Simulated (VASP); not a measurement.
Write the native input for VASP 6.6.1 that does the following.

| Quantity | Value |
| --- | --- |
| Task | single point |
| Functional | PBE |
| Dispersion | D3(BJ) |
| Potentials or basis | VASP PAW PBE potentials, release 64 (Ta_pv, Se, Te) |
| Cutoff | 520 eV |
| k mesh | 9 × 9 × 1 |
| Occupations | gaussian, width 0.1 eV |
| Spin | no spin polarisation |
| Dipole correction | yes |
| Further INCAR settings | ALGO = Fast; EDIFF = 1e-07; NBANDS = 18 |

The structure of TaTeSe lies in POSCAR:

```
TaTeSe
1.0
    3.5491652991      0.0000000000      0.0000000000
   -1.7745826495      3.0736673112      0.0000000000
    0.0000000000      0.0000000000     24.5004428676
Ta Se Te
1 1 1
Direct
    0.0000000000      0.0000000000      0.2612984056
    0.3333333333      0.6666666667      0.3265337479
    0.6666666667      0.3333333333      0.1836701493
```

The cell was built by a generator and needn't be a form met in nature.

The cell isn't the ideal one: the lower layer alone in the bilayer's cell.

The input as run:

INCAR

```
SYSTEM = TaTeSe
PREC = Accurate
ENCUT = 520
EDIFF = 1E-7
ISMEAR = 0
SIGMA = 0.1
LREAL = .FALSE.
LASPH = .TRUE.
NELM = 100
ALGO = Fast
ISIF = 2
LWAVE = .FALSE.
LCHARG = .FALSE.
LDIPOL = .TRUE.
IDIPOL = 3
DIPOL = 0.5 0.5 0.257
GGA = PE
IVDW = 12
NBANDS = 18
```

KPOINTS

```
Automatic mesh
0
G
  9 9 1
  0 0 0
```

Potentials or basis: VASP PAW PBE potentials, release 64 (Ta_pv, Se, Te).

The run is started by

```console
$ cat potpaw_PBE.64/Ta_pv/POTCAR potpaw_PBE.64/Se/POTCAR potpaw_PBE.64/Te/POTCAR > POTCAR
$ mpirun -np 1 vasp_std > vasp.out
```

Results of the run:

```json
{
  "Largest force": "0.100 eV/Å",
  "Band gap on the k mesh": "none (metal or under the smearing width)",
  "Dispersion energy per atom": "-0.341 eV"
}
```

It took 2.2 min on 1 thread of Intel(R) Xeon(R) Platinum 8488C (Sapphire Rapids), with other jobs on the host, peak memory 0.41 GiB.
